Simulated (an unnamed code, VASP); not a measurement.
# TlSnH3 (perovskite type (invented)): VASP beside the unnamed code, part 2 of 2

Aim: how closely do two programs agree when they are given the same cell, functional and k mesh? The cell is generated by rule, not measured, and may not be a known phase. The cell is taken from a series of runs on this material, whose earlier steps may have relaxed, scaled, displaced or heated it; both programs get it as it stands.

VASP 6.6.1 and the unnamed code.

So far: The starting structure; VASP: relaxation of cell and atoms, PBEsol.

**3. The unnamed code: relaxation of cell and atoms, PBEsol**

Level of this step: the unnamed code beside VASP: Kohn-Sham DFT, plane waves, PBEsol (unnamed code).

The unnamed code runs on its default PAW (the set named soft_2) files.

The same cell, functional, mesh and smearing now go to the unnamed code, which takes its cutoff from its data sets.

Input file input.yaml:

```yaml
crystal:
  lattice:
    - [4.7, 0.0, 0.0]
    - [0.0, 4.7, 0.0]
    - [0.0, 0.0, 4.7]
  atoms:
    - { symbol: Tl, position: [0.0, 0.0, 0.0] }
    - { symbol: Sn, position: [0.5, 0.5, 0.5] }
    - { symbol: H, position: [0.5, 0.5, 0.0] }
    - { symbol: H, position: [0.5, 0.0, 0.5] }
    - { symbol: H, position: [0.0, 0.5, 0.5] }
kpoints:
  mp_grid: { grid: [8, 8, 8] }
hamiltonian:
  xc: pbesol
scf:
  occupations: { method: gaussian, width: 0.1 }
output:
  forces: true
  stress: true
  eigenvalues: true
  write_density: true
  write_potential: true
  elf: true
  volumetric_format: npy
relax:
  adjacent_minimum: "off"
  f_tol: 0.005
  max_steps: 80
  cell: { stress_tol: 0.05 }
```

Run with:

```sh
$ dft run input.yaml --threads 4 --pin off --max-ram 9216MiB --backend cpu --events-out ev --progress --plain --runs-dir out
```

Numbers of over 12 decimals in the logs are rounded to 6 here.

What it wrote:

```text
Engine: dft, aarch64-unknown-linux-gnu
Pseudopotentials: kind: paw
Pseudopotential: Tl, paw, valence charge 13, recommended cutoff 420 eV (normal), Tl.paw
Pseudopotential: Sn, paw, valence charge 14, recommended cutoff 420 eV (normal), Sn.paw
Pseudopotential: H, paw, valence charge 1, recommended cutoff 420 eV (normal), H.paw
Functional definition: PBEsol
  exchange = pbesol_x
  correlation = pbesol_c
Crystal: 5 atoms, lattice volume = 103.823 Å³
Basis set: ecut = 420 eV, 2007 PW (Γ), exchange–correlation on 64×64×64 points (8 copies of the dense FFT grid, shifted against one another)
Bands: 20, of which v1, the nominal top of the filled ones, is band 15 counted from 1 (14 counted from 0)
Symmetry: 48 space group operations
Space group: Pm-3m (ITA 221), of the structure as read, at distance tolerance 4.7e-5 Å
k-points: 35 of 512
Non-local potential: Tl, projectors of the file, l = 0: 2, l = 1: 2, l = 2: 2, l = 3: 1
Non-local potential: Sn, projectors of the file, l = 0: 2, l = 1: 2, l = 2: 2, l = 3: 2
Non-local potential: H, projectors of the file, l = 0: 2, l = 1: 1
PAW form: soft (Blöchl's): semilocal exchange-correlation on the pseudo side does not see the compensation charge
PAW frozen core: Tl, regenerated for the run's functional, and the local potential with it (the file was generated under x = pbe(κ = 0.804, μ = 0.219515), c = pbe(β = 0.066725))
PAW frozen core: Sn, regenerated for the run's functional, and the local potential with it (the file was generated under x = pbe(κ = 0.804, μ = 0.219515), c = pbe(β = 0.066725))
PAW one-centre angular grid: Tl, 590 points (default); XC on 64 Gauss nodes
PAW one-centre angular grid: Sn, 590 points (default); XC on 64 Gauss nodes
PAW one-centre angular grid: H, 110 points (default); XC on 64 Gauss nodes
Initial density: superposition of atomic densities (neutral atoms: chi_scale 0, normalization atom), corrected by the library's trained network
Initial wavefunctions: pseudopotential atomic-orbital guess
Functional: x = pbesol(κ = 0.804, μ = 0.123457), c = pbesol(β = 0.046)
SCF iter   1: F=—  HF=-17289.755124 eV  |F-HF|=—  |Δ(HF+E_count)|=         —  Δρ=6.51e-3  dr2=4.10e-2  ethr=1.77e-3  ⟨swp⟩=6.2  Hψ=3491  notcnv=0
preconditioner: auto → Kerker (q_TF=auto, 2.218 Å⁻¹)  [metal: Δε(μ)=0.021 eV  Ē_g=10.580 eV  σ=0.100 eV  W_gap=0.12  n_scr=18 (ndim 8)  ℏωp=16.3 eV  f_vac=0.001  D(μ)=1.33/eV (n_scr^D=6)]
SCF iter   2: F=—  HF=-17289.743283 eV  |F-HF|=—  |Δ(HF+E_count)|=   1.18e-2  Δρ=2.94e-3  dr2=9.04e-3  ethr=1.37e-4  ⟨swp⟩=1.2  Hψ=992  notcnv=0
SCF iter   3: F=—  HF=-17289.740757 eV  |F-HF|=—  |Δ(HF+E_count)|=   2.53e-3  Δρ=4.33e-4  dr2=1.97e-4  ethr=3.01e-5  ⟨swp⟩=3.0  Hψ=1221  notcnv=0  defer=1
SCF iter   4: F=—  HF=-17289.740788 eV  |F-HF|=—  |Δ(HF+E_count)|=   3.05e-5  Δρ=2.09e-4  dr2=5.55e-5  ethr=6.57e-7  ⟨swp⟩=2.0  Hψ=1203  notcnv=0  defer=1
SCF iter   5: F=—  HF=-17289.740860 eV  |F-HF|=—  |Δ(HF+E_count)|=   7.20e-5  Δρ=7.38e-5  dr2=9.39e-6  ethr=1.85e-7  ⟨swp⟩=3.0  Hψ=1219  notcnv=0  defer=1
SCF iter   6: F=—  HF=-17289.740862 eV  |F-HF|=—  |Δ(HF+E_count)|=   2.68e-6  Δρ=1.97e-5  dr2=1.01e-6  ethr=3.13e-8  ⟨swp⟩=2.0  Hψ=1208  notcnv=0  defer=1
SCF iter   7: F=-17289.740862 eV  HF=-17289.740862 eV  |F-HF|=9.14e-8  |Δ(HF+E_count)|=   1.71e-8  Δρ=9.25e-6  dr2=7.61e-8  ethr=3.33e-10  ⟨swp⟩=9.9  Hψ=5121  notcnv=0
SCF 1 converged in 7 iterations: F = -17289.740862 eV  dr2 = 7.61e-8
  greatest PAW one-centre occupation: 0.992 electrons in one spin orbital (limit 2), on the Sn atom at site 1 (counted from 0), in its partial waves of l = 2
relax step   1: F+E_penalty+E_count = -17289.74086224 eV  Δ(F+E_penalty+E_count) = +0.000e0 eV  max|allowed force component| = 6.223e-29 eV/Å  Δτ_max = 0.0000 Å  P = -6.213 GPa  Ω = 103.823 Å³  (7 SCF iters, dr2 threshold 1.00e-7 eV, accepted)
[...]
relax step   6: F+E_penalty+E_count = -17290.55194112 eV  Δ(F+E_penalty+E_count) = +6.797e-3 eV  max|allowed force component| = 7.570e-30 eV/Å  Δτ_max = 0.0000 Å  P = -0.072 GPa  Ω = 73.289 Å³  stress off target by 7.19e-2 GPa  SCF on the basis re-selected at this cell (its energy is not comparable with the rows above)  (6 SCF iters)
[...]
relax step   7: F+E_penalty+E_count = -17290.55206554 eV  Δ(F+E_penalty+E_count) = -1.244e-4 eV  max|allowed force component| = 4.026e-29 eV/Å  Δτ_max = 0.0000 Å  P = -0.002 GPa  Ω = 73.148 Å³  energy of the carried Pulay correction = +9.186e-5 eV  (4 SCF iters, dr2 threshold 1.29e-8 eV, accepted)
[...]
relax step   8: F+E_penalty+E_count = -17290.55195746 eV  Δ(F+E_penalty+E_count) = +1.081e-4 eV  max|allowed force component| = 6.642e-29 eV/Å  Δτ_max = 0.0000 Å  P = -0.002 GPa  Ω = 73.148 Å³  stress off target by 2.25e-3 GPa  SCF on the basis re-selected at this cell (its energy is not comparable with the rows above)  (5 SCF iters)
basis re-selected at this cell: Δ(F+E_penalty+E_count) = +1.081e-4 eV, ΔP = -0.000 GPa vs the last step (what re-selecting the basis moved, of the pressure what is left beyond the Pulay correction that the steps carried, after the strain that the cell walked since its last selection, with what the two solves' SCF thresholds leave and, on support functions, any second-order correction that the steps lacked; it is no m [...]
SCF converged after 5 iterations
Free energy (F): -17290.551957 eV
Harris-Foulkes:  -17290.551957 eV  (|F-HF|=3.64e-12)
Internal energy: -17290.542733 eV  (E = F + TS)
E sigma→0 (E₀):  -17290.547345 eV
Entropy (-TS):   -0.009224 eV (-1.845 meV/atom)
Fermi energy:    8.302551 eV
--- Per-component energies (eV) ---
  E_band       = -136.869112
  E_kinetic    = 556.906282
  E_local      = -1965.944637  (includes V_loc(G=0)·N_el)
  E_nonlocal   = 292.888893
  E_hartree    = 939.268277
  E_xc         = -634.107019
  E_vxc        = -272.809149  (∫ρ·V_xc dr)
  E_paw        = -14081.712632  (= ΣΔE_a)
  E_vpaw       = -626.443957  (= ΣTr[D̂ρ^β])
  E_aug_tail   = -0.003068  (compensation charges beyond the density's cutoff)
  E_ewald      = -2398.161933
  E_core_change = 0.323105  (= ΣΔE_core)
  E_smearing   = -0.009224  (= −TS)
  E_closure    = 0.000000  (closes the sum)
  Σ components = -17290.551957   (vs F -17290.551957, Δ=0.00e0)
--- Forces (eV/Å), atoms counted from 1 ---
  atom   1  Tl     0.00000000     0.00000000     0.00000000
  atom   2  Sn     0.00000000     0.00000000     0.00000000
  atom   3  H      0.00000000     0.00000000    -0.00000000
  atom   4  H     -0.00000000    -0.00000000     0.00000000
  atom   5  H      0.00000000     0.00000000    -0.00000000
  max |Σ_I F_I| component: 8.86e-29 eV/Å
--- Stress (GPa, compression-positive) ---
       -0.002247      -0.000000       0.000000
       -0.000000      -0.002247      -0.000000
        0.000000      -0.000000      -0.002247
  P = ⅓ Tr σ = -0.0022 GPa (-0.022 kbar)
--- Band table (eV; the first three rows and the last of 35) ---
  k-point 0: bands = [... 11 lower, 3.8096, 5.8079, 5.8079, 7.5305, 7.5305, 7.5305, 13.5547, 14.3302, ... 1 higher]
  k-point 1: bands = [... 11 lower, 3.4023, 5.1356, 5.8187, 7.6820, 7.6820, 8.8333, 12.2482, 13.8810, ... 1 higher]
  k-point 2: bands = [... 11 lower, 2.1616, 4.9954, 5.8461, 8.1196, 8.1196, 10.5822, 10.9191, 12.7839, ... 1 higher]
  k-point 34: bands = [... 11 lower, 2.9962, 2.9962, 2.9962, 3.0235, 7.5422, 7.5422, 7.5422, 17.1494, ... 1 higher]
--- Relaxed structure (6 steps of the walk, 6 accepted, 2 SCFs on fresh bases) ---
  F+E_penalty+E_count = -17290.55195746 eV   max|allowed force component| = 6.642e-29 eV/Å   (the final SCF, on the basis selected at the relaxed cell)
  cell:  # Å, volume = 73.1480 Å³
    - [4.182161, 0, 0]
    - [0, 4.182161, 0]
    - [0, 0, 4.182161]
  atoms:
    - { symbol: Tl, position: [0, 0, 0] }
    - { symbol: Sn, position: [0.500000, 0.500000, 0.500000] }
    - { symbol: H, position: [0.500000, 0.500000, 0] }
    - { symbol: H, position: [0.500000, 0, 0.500000] }
    - { symbol: H, position: [0, 0.500000, 0.500000] }
```

Wall time 7.5 s (4 threads of Arm Neoverse V2, shared host); peak memory 0.45 GiB.

**4. Differences**

Known differences besides the potentials themselves: the cutoff is 420 eV in the unnamed code and 600 eV in VASP; the unnamed code makes its cores anew for this functional, VASP keeps those of its PBE data sets; the unnamed code adds a Pulay correction to the stress that steers its cell, VASP none. Total energies have different zeros and are not compared.

Compared:

| quantity | unnamed code | VASP | difference |
| --- | --- | --- | --- |
| volume (Å³) | 73.15 | 73.09 | +0.08 % |
| edge a after relaxation, in the typed setting (Å) | 4.182 | 4.181 | +0.03 % |

**5. What came out**

```json
{
  "difference in volume (relaxation of cell and atoms, PBEsol)": "0.081 %"
}
```

The difference in volume is 0.081 % (relaxation of cell and atoms, PBEsol), within the 1.2 % picked in this series as the mark of a large difference, as far as the stopping tolerances let one tell. How closely two codes agree says nothing of how well the functional describes the real material.

[Lines on the potential files, build, host, timing and source positions are cut from VASP's logs without a mark.]

[Logs are printed without paths, hosts, clocks, repeated set-up lines and the standing remarks that a program may print on its own settings, such as how far it seeks lower states.]

[Hosts, paths, dates, database ids (printed as entryN), source tags and the programs' standing remarks are cut or masked in the printed files.]

[VASP runs that did not converge can be left out without a line of their own.]
